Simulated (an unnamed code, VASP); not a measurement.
# Cross-check of Al14In5Ga5As10O21 (amorphous Al2O3 against InGaAs(110), 7.8 A) between VASP and the unnamed code, part 2 of 2

Aim: how closely do two programs agree when they are given the same cell, functional and k mesh? Of the first pair: The structure shown is the start of the unnamed-code relaxation below; VASP solves that cell, so the two are compared at the walk's first step.

VASP 6.6.1 and the unnamed code.

So far. Step 3 (VASP: single point, PBE, start cell, pair 1): The run ends at a pressure of 0.07 GPa, with forces up to 0.80 eV/Å.

**6. VASP: single point, PBE, cell relaxed in part, pair 2**

Level of this step: PBE; plane waves and PAW (In_d, As, Ga_d, Al, O) (VASP).

The same cell, functional, mesh and smearing now go to VASP, with its own data sets.

Contents of INCAR:

```
SYSTEM = Al14In5Ga5As10O21
PREC = Accurate
ENCUT = 600
EDIFF = 1E-06
NELM = 120
ISMEAR = -1
SIGMA = 0.025
LREAL = Auto
ALGO = Normal
GGA = PE
NBANDS = 432
LORBIT = 11
LWAVE = .FALSE.
LCHARG = .FALSE.
ISIF = 2
LASPH = .TRUE.
GGA_COMPAT = .FALSE.
EFERMI = MIDGAP
NCORE = 2
```

Contents of POSCAR:

```
Al14In5Ga5As10O21
1.0
   11.9000000000      0.0000000000      0.0000000000
    0.0000000000      8.4145700000      0.0000000000
    0.0000000000      0.0000000000     18.9530110000
In As Ga Al O
10 20 10 28 42
Direct
    0.0210200000      0.9740700000      0.3645200000
    0.2334500000      0.2923800000      0.0507600000
    0.0044200000      0.0007200000      0.1342200000
    0.2696200000      0.2406300000      0.2708200000
    0.2763400000      0.7391500000      0.2744200000
    0.2405600000      0.7196700000      0.4906600000
    0.2186700000      0.2016000000      0.4957300000
    0.5119600000      0.4728900000      0.3865100000
    0.7567000000      0.7404900000      0.4904500000
    0.7723700000      0.2190500000      0.4982300000
    0.1091100000      0.0444700000      0.0123100000
    0.4072100000      0.7490800000      0.1623600000
    0.3995200000      0.2432200000      0.1536500000
    0.1387300000      0.9875000000      0.2486700000
    0.1299400000      0.4962500000      0.2842000000
    0.3812300000      0.2133800000      0.3936500000
    0.3965000000      0.7470200000      0.3929100000
    0.1145400000      0.5517700000      0.0631500000
    0.0883600000      0.9536300000      0.4937100000
    0.1080600000      0.4716400000      0.5126700000
    0.6380300000      0.0297500000      0.0706100000
    0.8744600000      0.7445300000      0.1646600000
    0.8872200000      0.2652200000      0.1745800000
    0.6392000000      0.9937100000      0.2864300000
    0.6376300000      0.4880900000      0.2691700000
    0.8933000000      0.2399300000      0.3824600000
    0.8828900000      0.7181900000      0.3762300000
    0.6220800000      0.5088200000      0.0487900000
    0.6186500000      0.9844800000      0.5139500000
    0.6375900000      0.4718100000      0.5004500000
[... 74 atom lines left out ...]
    0.4536600000      0.3039600000      0.7452800000
    0.2471100000      0.9099900000      0.8626200000
    0.5153100000      0.0050100000      0.8142400000
    0.8976300000      0.1811300000      0.8624200000
    0.8663500000      0.6933600000      0.5753800000
    0.6521200000      0.9427500000      0.7058300000
```

Contents of KPOINTS:

```
Automatic mesh
0
Gamma
1 1 1
0 0 0
```

Potentials, in the order of the species: In_d, As, Ga_d, Al and O (PBE family, release 64).

The run is started by

```bash
$ mpirun -np 8 vasp_gam
```

The log of the run:

```text
[... set-up lines as in an earlier step ...]
 entering main loop
       N       E                     dE             d eps       ncg     rms          rms(c)
DAV:   1     0.139418928281E+05    0.13942E+05   -0.30922E+05   864   0.226E+03
DAV:   2     0.333039836837E+04   -0.10611E+05   -0.10074E+05   872   0.663E+02
DAV:   3    -0.122890215693E+03   -0.34533E+04   -0.32291E+04  1096   0.299E+02
DAV:   4    -0.700720622368E+03   -0.57783E+03   -0.55872E+03  1240   0.127E+02
[...]
DAV:  20    -0.653098506303E+03    0.68563E-05   -0.22248E-05  1160   0.134E-02    0.137E-02
DAV:  21    -0.653098506105E+03    0.19802E-06   -0.34250E-05   984   0.119E-02    0.576E-03
DAV:  22    -0.653098506381E+03   -0.27527E-06   -0.42465E-06   848   0.468E-03
   1 F= -.65309851E+03 E0= -.65309307E+03  d E =-.108740E-01
```

Parts of OUTCAR (step 6):

```text
  Total        0.8460715    -15.0647760     -1.0356203     12.0791404      9.7466294     -4.1889511
  in kB        0.7142670    -12.7179220     -0.8742870     10.1974012      8.2282586     -3.5363787
  external PRESSURE =      -4.2926474 kB  Pullay stress =       0.0000000 kB

 POSITION                                       TOTAL-FORCE (eV/Angst)
 -----------------------------------------------------------------------------------
      0.25014      8.19638      6.90875         0.002972      0.009235      0.017021
[...]
11.22170      5.43615     15.05267         0.011639      0.032600     -0.040971
     10.98977      0.16156     15.18136        -0.009589     -0.042363      0.008010
      4.62386      4.55531     17.38882         0.021133     -0.021588      0.006532
     10.35014      4.42867     12.17276        -0.003130     -0.004366     -0.011780
      2.17639      0.87949     15.94176        -0.013100     -0.010712     -0.001815
     11.06760      6.99326     12.02284         0.033009      0.000813     -0.024009
      4.21831      5.08299     12.50709         0.029785     -0.013095      0.006044
      5.78114      4.30725     14.46285         0.017755      0.006489     -0.006555
      7.37764      0.72534     16.49481         0.067459     -0.002336      0.037546
      2.88515      6.25749     15.08224         0.012558     -0.011885      0.011832
      6.51525      6.77768     16.00809        -0.002060     -0.034911     -0.004832
      6.38935      0.98753     13.82110         0.007529     -0.022339      0.008063
[...]
-----------------------------------------------------------------------------------
    total drift:                               -0.044930      0.037690     -0.002022

  FREE ENERGIE OF THE ION-ELECTRON SYSTEM (eV)
  ---------------------------------------------------
  free  energy   TOTEN  =      -653.0985063807 eV

  energy  without entropy=     -653.0876323585  energy(sigma->0) =     -653.09306937

[... 1 part as in an earlier step ...]

[... 2 further parts left out ...]
[key lines of the parts left out:]
E-fermi :   4.2504
```

The run ends at a pressure of -0.43 GPa, with forces up to 0.085 eV/Å.

**7. Differences**

What differs besides the data sets and the points named for the pairs above, as far as they apply: the data sets hold 896 valence electrons in the unnamed code (on its default PAW (the set named soft_2) files) and 696 in VASP; the cutoff is 420 eV in the unnamed code and 600 eV in VASP (PREC = Accurate, projectors in real space). Total energies have different zeros and are not compared.

Both answers:

```csv
quantity,unnamed code,VASP,difference
pressure (GPa),-0.37,-0.43,+0.06
gap on the k mesh (eV),0.191,0.190,+0.001
```

Forces on 9 of the 110 atoms, those with the largest forces and the largest differences (eV/Å; atoms numbered as in POSCAR):

```csv
atom,"unnamed code x, y, z","VASP x, y, z"
Ga31,"-0.013, 0.009, -0.057","-0.008, 0.019, -0.075"
Al48,"0.005, -0.062, 0.021","-0.022, -0.081, 0.011"
Al51,"0.021, -0.049, 0.025","0.032, -0.066, 0.018"
Al52,"-0.048, -0.003, -0.004","-0.025, 0.021, -0.010"
Al65,"0.066, -0.005, 0.023","0.067, -0.002, 0.038"
O69,"-0.068, -0.016, -0.017","-0.076, -0.015, -0.009"
O71,"0.000, 0.004, -0.011","0.012, -0.014, -0.034"
O87,"-0.042, 0.026, 0.051","-0.043, 0.018, 0.041"
O104,"-0.003, 0.018, -0.056","-0.010, 0.030, -0.069"
```

The forces differ by 9.0 meV/Å r.m.s., which is 43.6 % of the r.m.s. force of 0.021 eV/Å (both taken over all components). A gap on the mesh is an upper bound, since the band edges may lie between its points.

**8. Results**

```yaml
r_m_s_force_difference_single_point_pbe_start_cell_pair_1: 9.5 meV/Å
difference_in_gap_on_the_k_mesh_single_point_pbe_cell_relaxed_in_part_pair_2: 9.5e-4 eV
r_m_s_force_difference_single_point_pbe_cell_relaxed_in_part_pair_2: 9.0 meV/Å
```

In words: The r.m.s. force difference is 9.5 meV/Å (single point, PBE, start cell, pair 1), within the 12 meV/Å picked in this series as the mark of a large difference. The data sets hold unlike numbers of valence electrons (896 in the unnamed code and 696 in VASP), so part of the differences may come from the potentials. How closely two codes agree says nothing of how well the functional describes the real material.

[Lines on the potential files, build, host, timing and source positions are cut from VASP's logs without a mark.]

[Logs are printed without paths, hosts, clocks, repeated set-up lines and the standing remarks that a program may print on its own settings, such as how far it seeks lower states.]

[Hosts, paths, dates, database ids (printed as entryN), source tags and the programs' standing remarks are cut or masked in the printed files.]

[VASP runs that did not converge can be left out without a line of their own.]
